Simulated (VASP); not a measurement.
Output of a VASP run:

### OSZICAR
```
       N       E                     dE             d eps       ncg     rms          rms(c)
DAV:   1     0.363726227553E+03    0.36373E+03   -0.19749E+04  3864   0.152E+03
DAV:   2     0.881754495615E+00   -0.36284E+03   -0.34855E+03  3760   0.427E+02
DAV:   3    -0.196520503746E+02   -0.20534E+02   -0.19918E+02  4346   0.109E+02
DAV:   4    -0.200819146775E+02   -0.42986E+00   -0.42801E+00  4056   0.152E+01
DAV:   5    -0.200874877266E+02   -0.55730E-02   -0.55719E-02  4232   0.197E+00    0.190E+01
DAV:   6    -0.207050664671E+02   -0.61758E+00   -0.27171E+01  3920   0.563E+01    0.175E+01
DAV:   7    -0.181376109434E+02    0.25675E+01   -0.12093E+01  3892   0.397E+01    0.525E+00
DAV:   8    -0.181331408954E+02    0.44700E-02   -0.66389E-01  3972   0.496E+00    0.238E+00
DAV:   9    -0.181214261415E+02    0.11715E-01   -0.62518E-02  4022   0.245E+00    0.781E-01
DAV:  10    -0.181223262088E+02   -0.90007E-03   -0.71266E-03  3922   0.664E-01    0.266E-01
DAV:  11    -0.181227005560E+02   -0.37435E-03   -0.64822E-04  4190   0.205E-01    0.928E-02
DAV:  12    -0.181227211325E+02   -0.20577E-04   -0.12563E-04  4014   0.105E-01    0.392E-02
DAV:  13    -0.181227322342E+02   -0.11102E-04   -0.20693E-05  3990   0.376E-02    0.149E-02
DAV:  14    -0.181227347495E+02   -0.25153E-05   -0.30840E-06  3696   0.152E-02    0.504E-03
DAV:  15    -0.181227345658E+02    0.18369E-06   -0.44742E-07  2066   0.544E-03
   1 F= -.18122735E+02 E0= -.18123045E+02  d E =-.181227E+02  mag=     4.7879
       N       E                     dE             d eps       ncg     rms          rms(c)
DAV:   1    -0.221395527281E+02   -0.40168E+01   -0.42070E+01  3856   0.796E+01    0.204E+01
DAV:   2    -0.255003546148E+02   -0.33608E+01   -0.77515E+01  3998   0.884E+01    0.238E+01
DAV:   3    -0.182575013203E+02    0.72429E+01   -0.15405E+01  3900   0.400E+01    0.477E+00
DAV:   4    -0.181964167185E+02    0.61085E-01   -0.81054E-01  3922   0.604E+00    0.283E+00
DAV:   5    -0.181861397364E+02    0.10277E-01   -0.23723E-01  4312   0.286E+00    0.950E-01
DAV:   6    -0.181889762464E+02   -0.28365E-02   -0.20622E-02  4026   0.858E-01    0.666E-01
DAV:   7    -0.181903693914E+02   -0.13931E-02   -0.15274E-03  4286   0.342E-01    0.345E-01
DAV:   8    -0.181900393130E+02    0.33008E-03   -0.16507E-03  4196   0.353E-01    0.131E-01
DAV:   9    -0.181901008977E+02   -0.61585E-04   -0.33711E-04  4372   0.949E-02    0.981E-02
DAV:  10    -0.181901481370E+02   -0.47239E-04   -0.24790E-04  4064   0.131E-01    0.215E-02
DAV:  11    -0.181901510279E+02   -0.28909E-05   -0.21450E-05  3744   0.325E-02    0.779E-03
DAV:  12    -0.181901494680E+02    0.15599E-05   -0.11950E-06  2224   0.101E-02    0.517E-03
DAV:  13    -0.181901501625E+02   -0.69453E-06   -0.39430E-07  1956   0.588E-03
   2 F= -.18190150E+02 E0= -.18190228E+02  d E =-.674156E-01  mag=     5.5572
```

File OUTCAR:
```
------------------------ aborting loop because EDIFF is reached ----------------------------------------
  FORCE on cell =-STRESS in cart. coord.  units (eV):
  Direction    XX          YY          ZZ          XY          YZ          ZX
  --------------------------------------------------------------------------------------
  Total       -0.0775245     -0.0775245     -0.0526596      0.0000000      0.0000000      0.0000000
  in kB       -1.9504926     -1.9504920     -1.3248984      0.0000000      0.0000000      0.0000000
  external PRESSURE =      -1.7419610 kB  Pullay stress =       0.0000000 kB
  volume of cell :       63.68
      direct lattice vectors                 reciprocal lattice vectors
     1.829133795 -3.168152192  0.000000000     0.273353432 -0.157820701 -0.000000000
     1.829133795  3.168152192 -0.000000000     0.273353432  0.157820701 -0.000000000
     0.000000000 -0.000000000  5.494443102     0.000000000  0.000000000  0.182002067
 POSITION                                       TOTAL-FORCE (eV/Angst)
 -----------------------------------------------------------------------------------
      1.82913     -3.16815      2.74722        -0.000000      0.000000      0.000000
      1.82913     -3.16815      0.00000        -0.000000      0.000000      0.000000
      1.82913      1.05605      1.37361         0.000000     -0.000000      0.000000
      1.82913     -1.05605      4.12083        -0.000000     -0.000000     -0.000000
 -----------------------------------------------------------------------------------
    total drift:                                0.000000     -0.000000      0.000000
  FREE ENERGIE OF THE ION-ELECTRON SYSTEM (eV)
  ---------------------------------------------------
  free  energy   TOTEN  =       -18.1901501625 eV

  energy  without entropy=      -18.1903850471  energy(sigma->0) =      -18.19022846

 total charge

# of ion       s       p       d       tot
------------------------------------------
    1        0.293   6.266   5.153  11.712
    2        0.293   6.266   5.153  11.712
    3        1.227   1.551   0.060   2.838
    4        1.227   1.551   0.060   2.838
--------------------------------------------------
tot          3.041  15.633  10.427  29.101

 magnetization (x)

# of ion       s       p       d       tot
------------------------------------------
    1        0.030   0.022   2.774   2.826
    2        0.030   0.022   2.774   2.826
    3        0.002  -0.114   0.007  -0.105
    4        0.002  -0.114   0.007  -0.105
--------------------------------------------------
tot          0.064  -0.184   5.562   5.442

 reached required accuracy - stopping structural energy minimisation
```
(Selected blocks of OUTCAR.)

### POSCAR
```
MnAs
1
    1.7860958697    -3.0936083513     0.0000000000
    1.7860958697     3.0936083513     0.0000000000
   -0.0000000000    -0.0000000000     5.3922245456
Mn As
2 2
Direct
  0.0000000000   0.0000000000   0.5000000000
  0.0000000000   0.0000000000   0.0000000000
  0.3333330000   0.6666670000   0.2500000000
  0.6666670000   0.3333330000   0.7500000000
```

Question: Reconstruct the remaining input files.

Answer: One answer among several that fit: the input of the run itself, optB88-vdW, plane waves, VASP's PBE PAW potentials (set 64).

### INCAR
```
PREC  =  Accurate
ISPIN  =  2
PARAM2  =  0.22
LREAL  =  F   ! projection in real space or not
ALGO  =  Normal   ! blocked Davidson
EDIFF  =  1E-6   ! SCF stop (eV)
PARAM1  =  0.1833333333
IBRION  =  2   ! conjugate gradients
LASPH  =  T
ENCUT  =  520   ! plane-wave cut-off (eV)
LMAXMIX  =  4   ! l cut-off of mixed one-centre charges
LORBIT  =  10
GGA  =  BO
LCHARG  =  F
SIGMA  =  0.1   ! width (eV)
LWAVE  =  F
LUSE_VDW  =  T
SYSTEM  =  MnAs
ISMEAR  =  1   ! Methfessel-Paxton
MAGMOM  =  3.6 3.6 0.0 0.0
NELM  =  100   ! most electronic steps
EDIFFG  =  -0.02   ! ionic stop
ISIF  =  3
NSW  =  60   ! most ionic steps
AGGAC  =  0.0
```

File KPOINTS:
```
kpoints
0
gamma
 9 9 5
0 0 0
```

POTCAR, in this order: Mn_pv As (PBE.64 set). Program: vasp_std.

Energy and stress use the plane-wave basis of the starting cell. The moments were started parallel, and other spin orders were not tried in this run.

The compound is MnAs in the NiAs type structure. This run relaxes it. Symmetry was kept, so distortions that lower it aren't found.
